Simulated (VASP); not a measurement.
VASP runs on CsBr (space group Pm-3m) share one base input (LDA (Ceperley-Alder, Perdew-Zunger), plane waves, VASP's LDA PAW potentials (set 64)) and change the settings named in each case.

POSCAR:
```
CsBr
1.0
  4.2347820000   0.0000000000   0.0000000000
  0.0000000000   4.2347820000   0.0000000000
  0.0000000000   0.0000000000   4.2347820000
Cs Br
1 1
Direct
  0.0000000000   0.0000000000   0.0000000000
  0.5000000000   0.5000000000   0.5000000000
```

KPOINTS:
```
Automatic mesh
0
Gamma
8 8 8
0 0 0
```

INCAR:
```
ALGO = Normal
EDIFF = 1E-6
ENCUT = 300
ISIF = 2
ISMEAR = 0
LASPH = T
LCHARG = F
LMAXMIX = 4
LREAL = F
LWAVE = F
NELM = 100
PREC = Accurate
SIGMA = 0.01
SYSTEM = CsBr
```

POTCAR, in this order: Cs_sv Br (LDA.64 set). Program: vasp_std.

```tsv
change	E(σ→0) (eV/atom)	pressure (GPa)	−TS (eV)
base run	-3.3883	-1.17	0.0000
EDIFF = 1E-09, ENCUT = 420, KPOINTS 11×11×11 Γ-centred mesh	-3.3881	-1.15	0.0000
EDIFF = 1E-04, ENCUT = 210, KPOINTS 4×4×4 Γ-centred mesh shifted by (0.5, 0.5, 0.5)	-3.3876	-1.83	0.0000
ENCUT = 210, KPOINTS 8×8×8 Γ-centred mesh shifted by (0.5, 0.5, 0.5)	-3.3869	-1.80	0.0000
ENCUT = 180, ISMEAR = -1, SIGMA = 0.5, KPOINTS 3×3×3 Γ-centred mesh shifted by (0.5, 0.5, 0.5)	-3.3811	-3.15	-0.0589
KPOINTS 4×4×4 Γ-centred mesh shifted by (0.5, 0.5, 0.5)	-3.3890	-1.18	0.0000
ENCUT = 150, KPOINTS 2×2×2 Γ-centred mesh	-3.2672	-6.25	0.0000
AEXX = 0.2, AGGAC = 0.81, AGGAX = 0.72, ALDAC = 0.19, GGA = B3, HFRCUT = -1, ISYM = 3, LHFCALC = .TRUE., PRECFOCK = Fast, KPOINTS 4×4×4 Γ-centred mesh, POTCAR Cs_sv Br (PBE.64 set)	-3.3710	2.59	0.0000
AEXX = 0.25, GGA = PE, HFSCREEN = 0.2, ISYM = 3, LHFCALC = .TRUE., PRECFOCK = Fast, KPOINTS 2×2×2 Γ-centred mesh, POTCAR Cs_sv Br (PBE.64 set)	-3.4429	2.10	0.0000
```
 Energies of different potentials or functionals have different zeros.  Unless said otherwise, spin-orbit coupling is left out, though it shifts the bands of the heavy elements here. At 300 eV the pressure can carry a Pulay error.

Left out are runs that ran out of time, are held back, or changed the cell or the kind of run, fixed moments of cells without a moment, rows past the twelfth, gaps on odd meshes, pressures of charged cells and columns that move by less than the noise.

The structure comes from a computed database's CsBr entry; how it stands against other phases isn't given here. The cell was not relaxed at this level, its lattice was scaled by up to 2.5 %.
